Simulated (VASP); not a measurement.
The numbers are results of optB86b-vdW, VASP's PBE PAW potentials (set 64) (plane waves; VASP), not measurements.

VASP input:

**POSCAR**
```
TiSe2
1.0
  1.7771930444  -3.0781887178   0.0000000000
  1.7771930444   3.0781887178   0.0000000000
  0.0000000000   0.0000000000   6.0679523190
Ti Se
1 2
Direct
  0.0000000000   0.0000000000   0.0000000000
  0.3333330000   0.6666670000   0.2573864877
  0.6666670000   0.3333330000   0.7426135123
```

### INCAR
```
GGA=MK
ISMEAR=1
LWAVE=.FALSE.
LMAXMIX=4   ! l cut-off of mixed one-centre charges
LUSE_VDW=.TRUE.
ISIF=4
NELM=100   ! most electronic steps
NSW=30
EDIFFG=-0.01   ! ionic stop
AGGAC=0.0
LCHARG=.FALSE.
EDIFF=1E-7   ! SCF stop (eV)
LREAL=.FALSE.   ! projection in real space or not
PARAM2=1.0
ALGO=Normal   ! blocked Davidson
LASPH=.TRUE.   ! aspherical one-centre terms
SYSTEM=TiSe2
SIGMA=0.1   ! width (eV)
IBRION=2   ! conjugate gradients
PARAM1=0.1234
ENCUT=520
PREC=Accurate
```

### KPOINTS
```
Automatic mesh
0
Gamma
 10 10 5
0 0 0
```

POTCAR, in this order: Ti_sv Se (PBE.64 set). Program: vasp_std.

Output of the run:

**OUTCAR**
```
 ion  position               nearest neighbor table
   1  0.000  0.000  0.000-   2 2.58   3 2.58   3 2.58   2 2.58   3 2.58   2 2.58
   2  0.333  0.667  0.257-   1 2.58   1 2.58   1 2.58
   3  0.667  0.333  0.743-   1 2.58   1 2.58   1 2.58
  LATTYP: Found a hexagonal cell.
 ALAT       =     3.5543861495
 C/A-ratio  =     1.7071730712
 Subroutine PRICEL returns:
 Original cell was already a primitive cell.
 Subroutine GETGRP returns: Found 12 space group operations
The static configuration has the point symmetry D_3d.
The dynamic configuration has the point symmetry D_3d.
 Subroutine INISYM returns: Found 12 space group operations
 Subroutine IBZKPT returns following result:
 Found     58 irreducible k-points:

 Following reciprocal coordinates:
            Coordinates               Weight
  0.000000  0.000000  0.000000      1.000000
  0.100000 -0.000000  0.000000      6.000000
  0.200000 -0.000000  0.000000      6.000000
  0.300000  0.000000  0.000000      6.000000
  0.400000  0.000000  0.000000      6.000000
  0.500000  0.000000  0.000000      3.000000
  0.100000  0.100000  0.000000      6.000000
  0.200000  0.100000  0.000000     12.000000
  0.300000  0.100000  0.000000     12.000000
  0.400000  0.100000  0.000000     12.000000
  0.200000  0.200000  0.000000      6.000000
  0.300000  0.200000  0.000000     12.000000
  0.400000  0.200000  0.000000      6.000000
  0.300000  0.300000  0.000000      6.000000
  0.000000  0.000000  0.200000      2.000000
  0.100000 -0.000000  0.200000      6.000000
 -0.000000  0.100000  0.200000      6.000000
  0.200000 -0.000000  0.200000      6.000000
 -0.000000  0.200000  0.200000      6.000000
  0.300000  0.000000  0.200000      6.000000
  0.000000  0.300000  0.200000      6.000000
  0.400000  0.000000  0.200000      6.000000
  0.000000  0.400000  0.200000      6.000000
  0.500000  0.000000  0.200000      6.000000
  0.100000  0.100000  0.200000     12.000000
  0.200000  0.100000  0.200000     12.000000
 -0.100000  0.300000  0.200000     12.000000
  0.300000  0.100000  0.200000     12.000000
 -0.100000  0.400000  0.200000     12.000000
  0.400000  0.100000  0.200000     12.000000
 -0.100000  0.500000  0.200000     12.000000
  0.200000  0.200000  0.200000     12.000000
  0.300000  0.200000  0.200000     12.000000
 -0.200000  0.500000  0.200000     12.000000
  0.400000  0.200000  0.200000     12.000000
  0.300000  0.300000  0.200000     12.000000
  0.000000  0.000000  0.400000      2.000000
  0.100000 -0.000000  0.400000      6.000000
 -0.000000  0.100000  0.400000      6.000000
  0.200000 -0.000000  0.400000      6.000000
   k-points           NKPTS =     58   k-points in BZ     NKDIM =     58   number of bands    NBANDS=     16
   number of dos      NEDOS =    301   number of ions     NIONS =      3
   total plane-waves  NPLWV =  37632
   dimension x,y,z NGX =    28 NGY =   28 NGZ =   48
   dimension x,y,z NGXF=    56 NGYF=   56 NGZF=   96
   ions per type =               1   2
   PREC   = accura    normal or accurate (medium, high low for compatibility)
   ISTART =      0    job   : 0-new  1-cont  2-samecut
   ICHARG =      2    charge: 1-file 2-atom 10-const
   ISPIN  =      1    spin polarized calculation?
   LNONCOLLINEAR =      F non collinear calculations
   LSORBIT =      F    spin-orbit coupling
   INIWAV =      1    electr: 0-lowe 1-rand  2-diag
   ENCUT  =  520.0 eV  38.22 Ry    6.18 a.u.   6.61  6.61 11.28*2*pi/ulx,y,z
   NELM   =    100;   NELMIN=  2; NELMDL= -5     # of ELM steps
   EDIFF  = 0.1E-06   stopping-criterion for ELM
   LREAL  =      F    real-space projection
...
```

OSZICAR:
```
       N       E                     dE             d eps       ncg     rms          rms(c)
DAV:   1     0.203924733780E+03    0.20392E+03   -0.11629E+04  1856   0.146E+03
DAV:   2     0.546073683233E+01   -0.19846E+03   -0.19674E+03  2000   0.365E+02
DAV:   3    -0.150246947502E+02   -0.20485E+02   -0.19856E+02  2952   0.104E+02
DAV:   4    -0.155935710747E+02   -0.56888E+00   -0.56868E+00  2264   0.180E+01
DAV:   5    -0.156175041415E+02   -0.23933E-01   -0.23931E-01  2968   0.312E+00    0.123E+01
DAV:   6    -0.144433111728E+02    0.11742E+01   -0.53524E+01  2576   0.496E+01    0.130E+01
DAV:   7    -0.128024253030E+02    0.16409E+01   -0.39026E+01  2664   0.389E+01    0.519E+00
DAV:   8    -0.124585254009E+02    0.34390E+00   -0.46057E+00  2368   0.154E+01    0.201E+00
DAV:   9    -0.124195721662E+02    0.38953E-01   -0.29850E-01  2336   0.407E+00    0.645E-01
DAV:  10    -0.124182296553E+02    0.13425E-02   -0.51164E-02  2456   0.163E+00    0.252E-01
DAV:  11    -0.124187714677E+02   -0.54181E-03   -0.19605E-02  2512   0.909E-01    0.197E-01
DAV:  12    -0.124180715868E+02    0.69988E-03   -0.38844E-03  2448   0.413E-01    0.447E-02
DAV:  13    -0.124180663099E+02    0.52769E-05   -0.71878E-05  2296   0.632E-02    0.277E-02
DAV:  14    -0.124180541249E+02    0.12185E-04   -0.80977E-05  2848   0.524E-02    0.475E-03
DAV:  15    -0.124180544277E+02   -0.30280E-06   -0.20136E-06  1912   0.109E-02    0.183E-03
DAV:  16    -0.124180544852E+02   -0.57531E-07   -0.48329E-07  2088   0.444E-03
   1 F= -.12418054E+02 E0= -.12418278E+02  d E =-.124181E+02
       N       E                     dE             d eps       ncg     rms          rms(c)
DAV:   1    -0.124219315276E+02   -0.38771E-02   -0.29069E-01  1856   0.304E+00    0.204E-01
DAV:   2    -0.124229346399E+02   -0.10031E-02   -0.12153E-02  1976   0.650E-01    0.109E-01
DAV:   3    -0.124229238113E+02    0.10829E-04   -0.26049E-04  2864   0.122E-01    0.703E-02
DAV:   4    -0.124229246085E+02   -0.79719E-06   -0.26572E-04  2592   0.102E-01    0.554E-02
DAV:   5    -0.124229092315E+02    0.15377E-04   -0.13976E-04  2352   0.892E-02    0.509E-03
DAV:   6    -0.124229092665E+02   -0.34966E-07   -0.51767E-06  2248   0.204E-02    0.366E-03
DAV:   7    -0.124229094048E+02   -0.13836E-06   -0.45069E-07  2184   0.443E-03    0.188E-03
DAV:   8    -0.124229094263E+02   -0.21501E-07   -0.66969E-08  1056   0.224E-03
   2 F= -.12422909E+02 E0= -.12423086E+02  d E =-.485494E-02
       N       E                     dE             d eps       ncg     rms          rms(c)
DAV:   1    -0.124234693539E+02   -0.55995E-03   -0.14326E-01  1856   0.214E+00    0.142E-01
DAV:   2    -0.124239642101E+02   -0.49486E-03   -0.59872E-03  1976   0.457E-01    0.774E-02
DAV:   3    -0.124239595522E+02    0.46579E-05   -0.12811E-04  2880   0.856E-02    0.496E-02
DAV:   4    -0.124239603684E+02   -0.81623E-06   -0.13136E-04  2592   0.722E-02    0.390E-02
DAV:   5    -0.124239532336E+02    0.71349E-05   -0.68936E-05  2328   0.628E-02    0.355E-03
DAV:   6    -0.124239533149E+02   -0.81377E-07   -0.25465E-06  2256   0.143E-02    0.257E-03
DAV:   7    -0.124239534064E+02   -0.91460E-07   -0.20785E-07  1496   0.312E-03
   3 F= -.12423953E+02 E0= -.12424104E+02  d E =-.589892E-02
       N       E                     dE             d eps       ncg     rms          rms(c)
DAV:   1    -0.124279741474E+02   -0.40208E-02   -0.18800E-01  1856   0.471E+00    0.373E-01
DAV:   2    -0.124271349357E+02    0.83921E-03   -0.35258E-02  2064   0.135E+00    0.337E-01
DAV:   3    -0.124256592939E+02    0.14756E-02   -0.15953E-02  2544   0.884E-01    0.145E-01
DAV:   4    -0.124251840084E+02    0.47529E-03   -0.21545E-03  2264   0.303E-01    0.340E-02
DAV:   5    -0.124251784793E+02    0.55291E-05   -0.10041E-04  2088   0.796E-02    0.108E-02
DAV:   6    -0.124251780581E+02    0.42127E-06   -0.69942E-06  2472   0.209E-02    0.414E-03
DAV:   7    -0.124251781312E+02   -0.73127E-07   -0.72070E-07  2312   0.703E-03
   4 F= -.12425178E+02 E0= -.12425319E+02  d E =-.122472E-02
       N       E                     dE             d eps       ncg     rms          rms(c)
DAV:   1    -0.124344978585E+02   -0.93198E-02   -0.57386E-01  1856   0.822E+00    0.656E-01
DAV:   2    -0.124323637744E+02    0.21341E-02   -0.11180E-01  2096   0.240E+00    0.613E-01
DAV:   3    -0.124273870109E+02    0.49768E-02   -0.51420E-02  2520   0.158E+00    0.256E-01
DAV:   4    -0.124259090821E+02    0.14779E-02   -0.65479E-03  2256   0.531E-01    0.612E-02
DAV:   5    -0.124258923566E+02    0.16725E-04   -0.30142E-04  2088   0.138E-01    0.187E-02
DAV:   6    -0.124258912107E+02    0.11460E-05   -0.20956E-05  2496   0.357E-02    0.729E-03
DAV:   7    -0.124258914816E+02   -0.27097E-06   -0.21706E-06  2296   0.124E-02    0.243E-03
DAV:   8    -0.124258916264E+02   -0.14479E-06   -0.36578E-07  2024   0.522E-03    0.101E-03
DAV:   9    -0.124258916407E+02   -0.14278E-07   -0.22060E-08  1008   0.117E-03
   5 F= -.12425892E+02 E0= -.12426041E+02  d E =-.193823E-02
```

**OUTCAR**
```
------------------------ aborting loop because EDIFF is reached ----------------------------------------
  FORCE on cell =-STRESS in cart. coord.  units (eV):
  Direction    XX          YY          ZZ          XY          YZ          ZX
  --------------------------------------------------------------------------------------
  Total       -0.3767584     -0.3767584     -0.4014796     -0.0000000     -0.0000000      0.0000000
  in kB       -9.0922529     -9.0922533     -9.6888464     -0.0000000     -0.0000000      0.0000000
  external PRESSURE =      -9.2911175 kB  Pullay stress =       0.0000000 kB
  volume of cell :       66.39
      direct lattice vectors                 reciprocal lattice vectors
     1.768467552 -3.063075712  0.000000000     0.282730661 -0.163234620 -0.000000000
     1.768467552  3.063075712 -0.000000000     0.282730661  0.163234620  0.000000000
     0.000000000 -0.000000000  6.127977738     0.000000000  0.000000000  0.163185971
  FREE ENERGIE OF THE ION-ELECTRON SYSTEM (eV)
  ---------------------------------------------------
  free  energy   TOTEN  =       -12.4258916407 eV

  energy  without entropy=      -12.4263406181  energy(sigma->0) =      -12.42604130

 reached required accuracy - stopping structural energy minimisation
```
(Selected blocks of OUTCAR.)

CONTCAR:
```
TiSe2
   1.00000000000000
     1.7684675522735014   -3.0630757122300656    0.0000000000000000
     1.7684675522735014    3.0630757122300656   -0.0000000000000000
     0.0000000000000000   -0.0000000000000000    6.1279777376838087
  Ti              Se
     1     2
Direct
     0.0000000000000000    0.0000000000000000    0.0000000000000000
     0.3333330000000032    0.6666669999999968    0.2522380284018837
     0.6666669999999968    0.3333330000000032    0.7477619715981163
```

File OUTCAR:
```
 val. band max:        4.3978945674   @ k =   0.0000   0.4000   0.4000

 cond. band min:       4.4993296520   @ k =   0.0000   0.4000   0.2000


 Fermi energy:         4.4799098064

 k-point     1 :       0.0000    0.0000    0.0000
  band No.  band energies     occupation
      1     -52.9790      2.00000
      2     -29.3106      2.00000
      3     -29.3007      2.00000
      4     -29.3007      2.00000
      5      -9.3614      2.00000
      6      -8.0527      2.00000
      7      -0.7238      2.00000
      8       2.2462      2.00000
      9       2.2462      2.00000
     10       4.5247      0.31969
     11       4.9360     -0.00000
     12       4.9360     -0.00000
     13       4.9849     -0.00000
     14       4.9849     -0.00000
     15       5.1068     -0.00000
     16       7.7790      0.00000

 k-point     2 :       0.1000   -0.0000    0.0000
  band No.  band energies     occupation
      1     -52.9783      2.00000
      2     -29.3092      2.00000
      3     -29.3086      2.00000
      4     -29.3026      2.00000
      5      -9.2559      2.00000
      6      -8.0140      2.00000
      7      -0.5817      2.00000
      8       1.9868      2.00000
      9       2.2749      2.00000
     10       3.8815      2.00000
     11       4.3254      2.05118
     12       4.5193      0.38738
     13       5.0007     -0.00000
     14       5.4617     -0.00000
     15       5.5093     -0.00000
     16       7.4728      0.00000

 k-point     3 :       0.2000   -0.0000    0.0000
  band No.  band energies     occupation
      1     -52.9765      2.00000
      2     -29.3308      2.00000
      3     -29.3075      2.00000
      4     -29.3041      2.00000
      5      -8.9587      2.00000
      6      -7.9120      2.00000
      7      -0.1740      2.00000
      8       1.4442      2.00000
      9       2.3308      2.00000
     10       2.4074      2.00000
     11       3.7649      2.00000
     12       4.1163      2.00000
     13       4.8663     -0.00000
...
```

The compound is TiSe2 in the 1T layered structure. This cell is one point of a volume scan, at 1.03 of the reference volume. Symmetry was kept, so distortions that lower it aren't found.
